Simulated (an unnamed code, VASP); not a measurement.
**InH in two plane-wave programs**

One calculation is typed for both programs; each brings its own data sets. How far apart do they land? The cell is generated by rule, not measured, and may not be a known phase. The cell is taken from a series of runs on this material, whose earlier steps may have relaxed, scaled, displaced or heated it; both programs get it as it stands.

Main program and level: unnamed code; plane waves, with VASP 6.6.1 beside it; PBEsol.

The structure was built from a prototype and need not be the compound's stable phase.

## Step 1: Set-up

It takes space group P6_3cm (No. 185, hexagonal). Conventional cell: a = 5.647 Å, b = 5.647 Å, c = 6.827 Å, α = 90.00°, β = 90.00°, γ = 120.00°. In has 3 H at 2.11 to 2.17 Å nearest. Nearest to H lie 3 In at 2.11 to 2.17 Å. Farther neighbours are not listed.

## Step 2: VASP: single point, PBEsol, pair 1

With cell and atoms fixed, the geometry can't cause a difference; cores, projectors, grids and the points listed under the comparison can.

Lines of VASP's logs that name or quote its potential files are left out.

File INCAR:

```
SYSTEM = InH
PREC = Accurate
ENCUT = 500
EDIFF = 1E-06
NELM = 120
ISMEAR = 1
SIGMA = 0.2
LREAL = .FALSE.
ALGO = Normal
GGA = PS
NBANDS = 54
LORBIT = 11
LWAVE = .FALSE.
LCHARG = .FALSE.
ISIF = 2
LASPH = .TRUE.
GGA_COMPAT = .FALSE.
KPAR = 2
```

File POSCAR:

```
InH
1.0
    4.8902755167     -2.8234018859      0.0000000000
    4.8902755166      2.8234018860      0.0000000000
    0.0000000000      0.0000000000      6.8269828696
In H
6 6
Direct
    0.6670199229      0.3333333371      0.0396338472
    0.9996467029      0.6670199471      0.0396338472
    0.3333333129      0.9996467271      0.0396338472
    0.9996467029      0.3333333371      0.5396338472
    0.3333333129      0.6670199471      0.5396338472
    0.6670199229      0.9996467271      0.5396338472
    0.5604123683      0.3333333371      0.3353661529
    0.1062542575      0.5604123925      0.3353661529
    0.3333333129      0.1062542817      0.3353661529
    0.1062542575      0.3333333371      0.8353661529
    0.3333333129      0.5604123925      0.8353661529
    0.5604123683      0.1062542817      0.8353661529
```

File KPOINTS:

```
Automatic mesh
0
Gamma
9 9 6
0 0 0
```

PAW data sets: In_d and H (PBE family, release 64).

Launch:

```
$ mpirun -np 2 vasp_std
```

Numbers of over 12 decimals in the logs are rounded to 6 here.

The program printed:

```text
[banner, memory and clock lines left out]
running    2 mpi-ranks, on    1 nodes
 distrk:  each k-point on    1 cores,    2 groups
 distr:  one band on    1 cores,    1 groups

 POSCAR found type information on POSCAR InH
 POSCAR found :  2 types and      12 ions
|                                                                             |
|               ----> ADVICE to this user running VASP <----                  |
|                                                                             |
|     You enforced a specific xc type in the INCAR file but a different       |
|     [... a line on the potential file left out ...]
|     I HOPE YOU KNOW WHAT YOU ARE DOING!                                     |
|                                                                             |

 LDA part: xc-table for (Slater+PW92), standard interpolation
 POSCAR, INCAR and KPOINTS ok, starting setup
 FFT: planning ... GRIDC
 FFT: planning ... GRID_SOFT
 FFT: planning ... GRID
 WAVECAR not read
 entering main loop
       N       E                     dE             d eps       ncg     rms          rms(c)
DAV:   1     0.873909324544E+03    0.87391E+03   -0.38149E+04  5190   0.202E+03
DAV:   2     0.828196669728E+02   -0.79109E+03   -0.77305E+03  5184   0.520E+02
DAV:   3    -0.278295542409E+02   -0.11065E+03   -0.10808E+03  5638   0.209E+02
DAV:   4    -0.344509427921E+02   -0.66214E+01   -0.65651E+01  6146   0.542E+01
DAV:   5    -0.346865326026E+02   -0.23559E+00   -0.23548E+00  7016   0.909E+00    0.911E+00
DAV:   6    -0.331488818319E+02    0.15377E+01   -0.18591E+00  6674   0.113E+01    0.458E+00
DAV:   7    -0.330224146671E+02    0.12647E+00   -0.17809E+00  7278   0.569E+00    0.119E+00
DAV:   8    -0.330159237578E+02    0.64909E-02   -0.24274E-01  6132   0.319E+00    0.709E-01
DAV:   9    -0.330162536422E+02   -0.32988E-03   -0.19003E-02  6470   0.111E+00    0.398E-01
DAV:  10    -0.330156431606E+02    0.61048E-03   -0.60257E-03  7640   0.528E-01    0.320E-01
DAV:  11    -0.330157214305E+02   -0.78270E-04   -0.72501E-04  7084   0.120E-01    0.437E-01
DAV:  12    -0.330157496109E+02   -0.28180E-04   -0.18845E-04  6282   0.104E-01    0.189E-01
DAV:  13    -0.330157396544E+02    0.99565E-05   -0.42667E-05  6322   0.338E-02    0.120E-01
DAV:  14    -0.330157316304E+02    0.80240E-05   -0.35631E-06  5068   0.896E-03    0.917E-02
DAV:  15    -0.330157229192E+02    0.87112E-05   -0.49995E-06  5086   0.791E-03    0.580E-02
DAV:  16    -0.330157163134E+02    0.66058E-05   -0.85646E-06  5472   0.119E-02    0.179E-02
DAV:  17    -0.330157161908E+02    0.12258E-06   -0.28609E-06  4162   0.766E-03
   1 F= -.33015716E+02 E0= -.33013394E+02  d E =-.696610E-02
```

Hardware: 2 MPI ranks of AMD EPYC 7R43 (Zen 3), shared host.

From OUTCAR (step 2):

```text
ion  position               nearest neighbor table
   1  0.667  0.333  0.040-   7 2.11  12 2.17  11 2.17   2 3.26   3 3.26   2 3.26   3 3.26   3 3.26
                             2 3.26   4 3.90   4 3.90   6 3.90   6 3.90   5 3.90   5 3.90
   2  1.000  0.667  0.040-   8 2.11  10 2.17  11 2.17   1 3.26   1 3.26   3 3.26   3 3.26   3 3.26
                             1 3.26   6 3.90   6 3.90   4 3.90   4 3.90   5 3.90   5 3.90
   3  0.333  1.000  0.040-   9 2.11  10 2.17  12 2.17   1 3.26   2 3.26   1 3.26   2 3.26   2 3.26
                             1 3.26   5 3.90   5 3.90   4 3.90   4 3.90   6 3.90   6 3.90
   4  1.000  0.333  0.540-  10 2.11   8 2.17   9 2.17   6 3.26   5 3.26   6 3.26   5 3.26   5 3.26
                             6 3.26   1 3.90   1 3.90   2 3.90   2 3.90   3 3.90   3 3.90
   5  0.333  0.667  0.540-  11 2.11   7 2.17   8 2.17   4 3.26   6 3.26   4 3.26   6 3.26   6 3.26
                             4 3.26   3 3.90   3 3.90   1 3.90   1 3.90   2 3.90   2 3.90
   6  0.667  1.000  0.540-  12 2.11   7 2.17   9 2.17   4 3.26   4 3.26   5 3.26   5 3.26   5 3.26
                             4 3.26   2 3.90   2 3.90   1 3.90   1 3.90   3 3.90   3 3.90
   7  0.560  0.333  0.335-   1 2.11   6 2.17   5 2.17
   8  0.106  0.560  0.335-   2 2.11   4 2.17   5 2.17
   9  0.333  0.106  0.335-   3 2.11   4 2.17   6 2.17
  10  0.106  0.333  0.835-   4 2.11   2 2.17   3 2.17
  11  0.333  0.560  0.835-   5 2.11   1 2.17   2 2.17
  12  0.560  0.106  0.835-   6 2.11   1 2.17   3 2.17

  LATTYP: Found a hexagonal cell.
 ALAT       =     5.6468037719
 C/A-ratio  =     1.2089994881

 Subroutine GETGRP returns: Found 12 space group operations
 (whereof  3 operations were pure point group operations)

The static configuration has the point symmetry C_3 .
 The point group associated with its full space group is C_6v.

 Found     48 irreducible k-points:

   k-points           NKPTS =     48   k-points in BZ     NKDIM =     48   number of bands    NBANDS=     54

   dimension x,y,z NGX =    42 NGY =   42 NGZ =   50
   dimension x,y,z NGXF=    84 NGYF=   84 NGZF=  100

   ENCUT  =  500.0 eV  36.75 Ry    6.06 a.u.  10.30 10.30 12.45*2*pi/ulx,y,z

   NELECT =      84.0000    total number of electrons

 k-points in reciprocal lattice and weights: Automatic mesh
   0.00000000  0.00000000  0.00000000       0.002
   0.11111111  0.00000000  0.00000000       0.012
   0.22222222  0.00000000  0.00000000       0.012
   0.33333333  0.00000000  0.00000000       0.012
   0.44444444  0.00000000  0.00000000       0.012
   0.22222222  0.11111111  0.00000000       0.012
   0.33333333  0.11111111  0.00000000       0.025
   0.44444444  0.11111111  0.00000000       0.025
  -0.44444444  0.11111111  0.00000000       0.012
[...]
-0.44444444  0.22222222  0.50000000       0.025
  -0.33333333  0.33333333  0.50000000       0.004

 average (electrostatic) potential at core
       1 -95.0171       2 -95.0171       3 -95.0171       4 -95.0171       5 -95.0171
       6 -95.0171       7 -30.2389       8 -30.2389       9 -30.2389      10 -30.2389
      11 -30.2389      12 -30.2389

 E-fermi :   5.9884

 k-point     1 :       0.0000    0.0000    0.0000
  band No.  band energies     occupation
    ...
     39       4.1303      2.00000
     40       4.1303      2.00000
     41       4.9953      2.00000
     42       5.8733      1.81764
     43       5.8733      1.81763
     44       6.3946     -0.01446
     45       6.5437     -0.00062
     46       6.5437     -0.00062
     47       6.9245     -0.00000
     48       7.7006     -0.00000
    ...

 k-point     2 :       0.1111    0.0000    0.0000
  band No.  band energies     occupation
    ...
     40       3.9541      2.00000
     41       5.2605      2.00000
     42       5.3075      2.00002
     43       5.8719      1.82432
     44       6.0216      0.72383
     45       6.8529     -0.00000
     46       7.2276     -0.00000
     47       7.3734     -0.00000
     48       7.9701     -0.00000
     49       8.0542     -0.00000
    ...

 k-point     3 :       0.2222    0.0000    0.0000
  band No.  band energies     occupation
    ...
     39       3.5442      2.00000
     40       4.4868      2.00000
     41       4.8963      2.00000
     42       5.2142      2.00000
     43       5.5550      2.00898
     44       6.9375     -0.00000
     45       7.3256     -0.00000
     46       7.6613     -0.00000
     47       8.0703     -0.00000
     48       8.6094     -0.00000
    ...

  Total        1.5571162      1.5571162     -3.5515799     -0.0000000      0.0000000     -0.0000000
  in kB       13.2332578     13.2332578    -30.1833427     -0.0000000      0.0000000     -0.0000000
  external PRESSURE =      -1.2389424 kB  Pullay stress =       0.0000000 kB

  energy-cutoff  :      500.00
  volume of cell :      188.52
      direct lattice vectors                 reciprocal lattice vectors
     4.890275517 -2.823401886  0.000000000     0.102243728 -0.177091332  0.000000000
     4.890275517  2.823401886  0.000000000     0.102243728  0.177091332  0.000000000
     0.000000000  0.000000000  6.826982870     0.000000000  0.000000000  0.146477590

 POSITION                                       TOTAL-FORCE (eV/Angst)
 -----------------------------------------------------------------------------------
      4.89200     -0.94213      0.27058         0.083546     -0.048235      0.200601
      8.15046     -0.93914      0.27058        -0.000000      0.096471      0.200601
      6.51864      1.88127      0.27058        -0.083546     -0.048235      0.200601
      6.51864     -1.88127      3.68407        -0.083546      0.048235      0.200601
      4.89200      0.94213      3.68407         0.083546      0.048235      0.200601
      8.15046      0.93914      3.68407         0.000000     -0.096471      0.200601
      4.37066     -0.64114      2.28954         0.127088     -0.073375     -0.200601
      3.26018      1.28227      2.28954        -0.000000      0.146749     -0.200601
      2.14970     -0.64114      2.28954        -0.127088     -0.073375     -0.200601
      2.14970      0.64114      5.70303        -0.127088      0.073375     -0.200601
      4.37066      0.64114      5.70303         0.127088      0.073375     -0.200601
      3.26018     -1.28227      5.70303         0.000000     -0.146749     -0.200601
 -----------------------------------------------------------------------------------
    total drift:                                0.000101     -0.000100      0.000161

  FREE ENERGIE OF THE ION-ELECTRON SYSTEM (eV)
  ---------------------------------------------------
  free  energy   TOTEN  =       -33.0157161908 eV

  energy  without entropy=      -33.0087500936  energy(sigma->0) =      -33.01339416

 total charge
# of ion       s       p       d       tot
------------------------------------------
    1        0.980   0.510   9.866  11.356
    2        0.980   0.510   9.866  11.356
    3        0.980   0.510   9.866  11.356
    4        0.980   0.510   9.866  11.356
    5        0.980   0.510   9.866  11.356
    6        0.980   0.510   9.866  11.356
    7        0.465   0.010   0.000   0.475
    8        0.465   0.010   0.000   0.475
    9        0.465   0.010   0.000   0.475
   10        0.465   0.010   0.000   0.475
   11        0.465   0.010   0.000   0.475
   12        0.465   0.010   0.000   0.475
--------------------------------------------------
tot          8.668   3.125  59.198  70.991

[... 3 further parts left out ...]
```

The PAW data sets were made with PBE, which is usual practice but a small mismatch for other functionals.

## Step 3: unnamed code: single point, PBEsol, pair 1

The unnamed code runs on its default PAW (the set named soft_2) files.

The same cell, functional, mesh and smearing now go to the unnamed code, which takes its cutoff from its data sets.

File input.yaml:

```yaml
crystal:
  lattice:
    - [4.8902755167, -2.8234018859, 0.0]
    - [4.8902755166, 2.823401886, 0.0]
    - [0.0, 0.0, 6.8269828696]
  atoms:
    - { symbol: In, position: [0.6670199353, 0.3333333333, 0.0396338449] }
    - { symbol: In, position: [-0.0003532724, 0.6670199557, 0.0396338483] }
    - { symbol: In, position: [0.3333333499, -0.000353289, 0.0396338483] }
    - { symbol: In, position: [-0.0003532686, 0.3333333333, 0.5396338449] }
    - { symbol: In, position: [0.3333333167, 0.6670199557, 0.5396338483] }
    - { symbol: In, position: [0.667019939, -0.000353289, 0.5396338483] }
    - { symbol: H, position: [0.5604118676, 0.3333333333, 0.3353663523] }
    - { symbol: H, position: [0.1062529931, 0.5604116249, 0.3353660532] }
    - { symbol: H, position: [0.3333312847, 0.1062550417, 0.3353660532] }
    - { symbol: H, position: [0.106254799, 0.3333333333, 0.8353663523] }
    - { symbol: H, position: [0.3333353819, 0.5604116249, 0.8353660532] }
    - { symbol: H, position: [0.5604136735, 0.1062550417, 0.8353660532] }
kpoints:
  mp_grid: { grid: [9, 9, 6] }
hamiltonian:
  xc: pbesol
scf:
  occupations: { method: methfessel_paxton, width: 0.2 }
output:
  forces: true
  stress: true
  eigenvalues: true
```

Launch:

```
$ dft run input.yaml --threads 4 --pin off --max-ram 7168MiB --backend cpu --events-out ev --progress --plain --runs-dir out
```

The program printed:

```text
Warning: the atoms were moved onto the symmetric positions of the space group found under crystal.symmetry.tolerance 1.0e-5 (fractional; no operation is sought that the atoms, as they stand in a round, miss by more than twice it, and no atom is moved by as much as it), and the run uses the moved positions. Before a round's move an operation carried an atom to 2.00e-5 Å from where it should land, the largest such dist [...]
Engine: dft, aarch64-unknown-linux-gnu
Pseudopotentials: kind: paw
Pseudopotential: In, paw, valence charge 13, recommended cutoff 420 eV (normal), In.paw
Pseudopotential: H, paw, valence charge 1, recommended cutoff 420 eV (normal), H.paw
Functional definition: PBEsol
  exchange = pbesol_x
  correlation = pbesol_c
Crystal: 12 atoms, lattice volume = 188.523 Å³
Basis set: ecut = 420 eV, 3683 PW (Γ), exchange–correlation on 80×80×96 points (8 copies of the dense FFT grid, shifted against one another)
Bands: 54, of which v1, the nominal top of the filled ones, is band 42 counted from 1 (41 counted from 0)
Symmetry: 12 space group operations
Space group: P63cm (ITA 185), of the structure as read, at distance tolerance 5.7e-5 Å
k-points: 48 of 486 (time reversal used)
Non-local potential: In, projectors of the file, l = 0: 2, l = 1: 2, l = 2: 2, l = 3: 2
Non-local potential: H, projectors of the file, l = 0: 2, l = 1: 1
PAW form: soft (Blöchl's): semilocal exchange-correlation on the pseudo side does not see the compensation charge
PAW frozen core: In, regenerated for the run's functional, and the local potential with it (the file was generated under x = pbe(κ = 0.804, μ = 0.219515), c = pbe(β = 0.066725))
PAW one-centre angular grid: In, 590 points (default); XC on 64 Gauss nodes
PAW one-centre angular grid: H, 110 points (default); XC on 64 Gauss nodes
Initial density: superposition of atomic densities (neutral atoms: chi_scale 0, normalization atom), corrected by the library's trained network
Initial wavefunctions: pseudopotential atomic-orbital guess
Functional: x = pbesol(κ = 0.804, μ = 0.123457), c = pbesol(β = 0.046)
SCF iter   1: F=—  HF=-33241.714430 eV  |F-HF|=—  |Δ(HF+E_count)|=         —  Δρ=7.55e-3  dr2=1.07e-1  ethr=1.77e-3  ⟨swp⟩=6.9  Hψ=10566  notcnv=0
preconditioner: auto → Kerker (q_TF=auto, 2.384 Å⁻¹)  [metal: Δε(μ)=0.009 eV  Ē_g=14.697 eV  σ=0.200 eV  W_gap=0.04  n_scr=40 (ndim 8)  ℏωp=24.8 eV  f_vac=0.000  D(μ)=3.75/eV (n_scr^D=22)]
SCF iter   2: F=—  HF=-33241.681202 eV  |F-HF|=—  |Δ(HF+E_count)|=   3.32e-2  S|Δr|=    0.00e0  Δρ=3.75e-3  dr2=3.07e-2  ethr=1.27e-4  ⟨swp⟩=1.0  Hψ=3024  notcnv=0
SCF iter   3: F=—  HF=-33241.671704 eV  |F-HF|=—  |Δ(HF+E_count)|=   9.50e-3  S|Δr|=    0.00e0  Δρ=7.96e-4  dr2=1.22e-3  ethr=3.65e-5  ⟨swp⟩=3.0  Hψ=4566  notcnv=0
SCF iter   4: F=—  HF=-33241.671621 eV  |F-HF|=—  |Δ(HF+E_count)|=   8.22e-5  S|Δr|=    0.00e0  Δρ=4.75e-4  dr2=3.33e-4  ethr=1.45e-6  ⟨swp⟩=2.0  Hψ=4427  notcnv=0
SCF iter   5: F=—  HF=-33241.671481 eV  |F-HF|=—  |Δ(HF+E_count)|=   1.40e-4  S|Δr|=    0.00e0  Δρ=1.35e-4  dr2=3.36e-5  ethr=3.96e-7  ⟨swp⟩=2.0  Hψ=3898  notcnv=0
SCF iter   6: F=—  HF=-33241.671563 eV  |F-HF|=—  |Δ(HF+E_count)|=   8.18e-5  S|Δr|=    0.00e0  Δρ=2.10e-5  dr2=8.93e-7  ethr=4.00e-8  ⟨swp⟩=2.0  Hψ=4424  notcnv=0
SCF iter   7: F=-33241.671563 eV  HF=-33241.671563 eV  |F-HF|=2.58e-8  |Δ(HF+E_count)|=   1.71e-7  S|Δr|=    0.00e0  Δρ=5.75e-6  dr2=8.96e-8  ethr=1.19e-10  ⟨swp⟩=9.5  Hψ=10959  notcnv=0
SCF 1 converged in 7 iterations: F = -33241.671563 eV  dr2 = 8.96e-8
  greatest PAW one-centre occupation: 0.982 electrons in one spin orbital (limit 2), on the In atom at site 0 (counted from 0), in its partial waves of l = 2
SCF converged after 7 iterations
Stability not checked: this state was not tested for a lower state beside it, because cold or Methfessel-Paxton smearing, or corrected tetrahedra, fill the levels in a way that the test cannot read (fill_not_monotonic; see scf.lower_state_search)
Free energy (F): -33241.671563 eV
Harris-Foulkes:  -33241.671563 eV  (|F-HF|=2.58e-8)
Internal energy: -33241.664640 eV  (E = F + TS)
E sigma→0 (E₀):  -33241.669832 eV
Entropy (-TS):   -0.006923 eV (-0.577 meV/atom)
Fermi energy:    8.341216 eV
--- Per-component energies (eV) ---
  E_band       = -267.192676
  E_kinetic    = 1526.994798
  E_local      = -7056.299334  (includes V_loc(G=0)·N_el)
  E_nonlocal   = 2213.658385
  E_hartree    = 2757.467831
  E_xc         = -1335.016508
  E_vxc        = -668.790093  (∫ρ·V_xc dr)
  E_paw        = -24492.878921  (= ΣΔE_a)
  E_vpaw       = -1797.675339  (= ΣTr[D̂ρ^β])
  E_aug_tail   = -0.005942  (compensation charges beyond the density's cutoff)
  E_ewald      = -6857.000365
  E_core_change = 1.415415  (= ΣΔE_core)
  E_smearing   = -0.006923  (= −TS)
  E_closure    = -0.000000  (closes the sum)
  Σ components = -33241.671563   (vs F -33241.671563, Δ=0.00e0)
--- Forces (eV/Å), atoms counted from 1 ---
  atom   1  In     0.08205651    -0.04737535     0.20075561
  atom   2  In    -0.00000000     0.09475070     0.20075561
  atom   3  In    -0.08205651    -0.04737535     0.20075561
  atom   4  In    -0.08205651     0.04737535     0.20075561
  atom   5  In     0.08205651     0.04737535     0.20075561
  atom   6  In     0.00000000    -0.09475070     0.20075561
  atom   7  H      0.12795929    -0.07387733    -0.20076916
  atom   8  H     -0.00000000     0.14775466    -0.20076916
  atom   9  H     -0.12795929    -0.07387733    -0.20076916
  atom  10  H     -0.12795929     0.07387733    -0.20076916
  atom  11  H      0.12795929     0.07387733    -0.20076916
  atom  12  H      0.00000000    -0.14775466    -0.20076916
  max |Σ_I F_I| component: 8.13e-5 eV/Å
--- Stress (GPa, compression-positive) ---
        1.415182       0.000000      -0.000000
        0.000000       1.415182      -0.000000
       -0.000000       0.000000      -2.916020
  P = ⅓ Tr σ = -0.0286 GPa (-0.286 kbar)
--- Band table (eV; the first three rows and the last of 48) ---
  k-point 0: bands = [... 38 lower, 6.4871, 6.4871, 7.3471, 8.2263, 8.2263, 8.7496, 8.8972, 8.8972, ... 8 higher]
  k-point 1: bands = [... 38 lower, 6.3757, 6.3757, 7.4353, 7.8131, 7.8131, 8.4231, 9.0631, 9.3302, ... 8 higher]
  k-point 2: bands = [... 38 lower, 6.3565, 6.3565, 7.1614, 7.1614, 7.6930, 7.9046, 8.5929, 8.6296, ... 8 higher]
  k-point 47: bands = [... 38 lower, 6.9506, 6.9506, 7.3022, 7.3022, 9.5121, 9.5121, 9.8967, 9.8967, ... 8 higher]
```

It took 7.6 s on 4 threads of Arm Neoverse V2, shared host; peak memory 0.69 GiB.

In the SCF lines HF is the Harris–Foulkes energy and dr2 the Hartree energy of the density residual, in eV; the loop may stop once dr2 is under the threshold and the program's other checks hold. Hψ counts applications of the Hamiltonian.

The run ends at a pressure of -0.03 GPa, with forces up to 0.25 eV/Å.

## Step 4: Side by side

Known differences besides the potentials themselves: the cutoff is 420 eV in the unnamed code and 500 eV in VASP; the unnamed code makes its cores anew for this functional, VASP keeps those of its PBE data sets. Total energies have different zeros and are not compared.

Compared:

```
      quantity  unnamed  VASP  difference
pressure (GPa)   -0.03  -0.12       +0.10
```

Forces on 9 of the 12 atoms, those with the largest forces and the largest differences (eV/Å; atoms numbered as in POSCAR):

```
atom         unnamed x, y, z            VASP x, y, z
 In2     0.000, 0.095, 0.201     0.000, 0.096, 0.201
 In3   -0.082, -0.047, 0.201   -0.084, -0.048, 0.201
 In6    0.000, -0.095, 0.201    0.000, -0.096, 0.201
  H7   0.128, -0.074, -0.201   0.127, -0.073, -0.201
  H8    0.000, 0.148, -0.201    0.000, 0.147, -0.201
  H9  -0.128, -0.074, -0.201  -0.127, -0.073, -0.201
 H10   -0.128, 0.074, -0.201   -0.127, 0.073, -0.201
 H11    0.128, 0.074, -0.201    0.127, 0.073, -0.201
 H12   0.000, -0.148, -0.201   0.000, -0.147, -0.201
```

The forces differ by 0.8 meV/Å r.m.s., which is 0.6 % of the r.m.s. force of 0.136 eV/Å (both taken over all components).

(Continued in part 2 of 2.)

[Lines on the potential files, build, host, timing and source positions are cut from VASP's logs without a mark.]

[Logs are printed without paths, hosts, clocks, repeated set-up lines and the standing remarks that a program may print on its own settings, such as how far it seeks lower states.]

[Hosts, paths, dates, database ids (printed as entryN), source tags and the programs' standing remarks are cut or masked in the printed files.]

[VASP runs that did not converge can be left out without a line of their own.]
